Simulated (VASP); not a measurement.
Input:

```yaml
crystal:
  lattice:
    - [3.79329, 0.00000, 0.00000]
    - [-1.89664, 3.28509, 0.00000]
    - [0.00000, 0.00000, 12.79714]
  atoms:
    - { symbol: Mn, position: [0.33333, 0.66667, 0.12500], spin: 4.0 }
    - { symbol: Mn, position: [0.66667, 0.33333, 0.62500], spin: 4.0 }
    - { symbol: Mn, position: [0.66667, 0.33333, 0.87500], spin: 4.0 }
    - { symbol: Mn, position: [0.33333, 0.66667, 0.37500], spin: 4.0 }
    - { symbol: Sb, position: [0.00000, 0.00000, 0.00000] }
    - { symbol: Sb, position: [0.00000, 0.00000, 0.50000] }
    - { symbol: Sb, position: [0.33333, 0.66667, 0.75000] }
    - { symbol: Sb, position: [0.66667, 0.33333, 0.25000] }
```

These are LDA (Ceperley-Alder, Perdew-Zunger), VASP's LDA PAW potentials (set 64) (plane waves; VASP) values and carry that method's errors. Run with 300 eV cut-off, 5×5×2 Γ-centred mesh, first-order Methfessel-Paxton smearing of 0.14 eV, potentials Mn_pv Sb.

At this cut-off the stress carries a Pulay error, which pulls relaxed volumes low. The moments were started parallel, and other spin orders were not tried in this run.

Task: Which forces act on the atoms, in eV/Å?

Result: 
```csv
atom,Fx,Fy,Fz
Mn1,0.000,0.000,0.278
Mn2,0.000,0.000,0.278
Mn3,0.000,0.000,-0.278
Mn4,0.000,0.000,-0.278
Sb5,0.000,0.000,0.000
Sb6,0.000,0.000,0.000
Sb7,0.000,0.000,0.000
Sb8,0.000,0.000,0.000
```

Task: Give the stress tensor in GPa (positive for a compressed cell).

Result: 
```
-4.35   0.00   0.00
 0.00  -4.35   0.00
 0.00   0.00  -8.36
```
The pressure is its mean diagonal, -5.69 GPa.

The structure was generated: MnSb was put into an ordered model structure, which need not be its known phase. The cell was not relaxed at this level. The k-mesh is coarse (spacing up to 0.38 per Å, 2π included), so the numbers may not be converged in it.
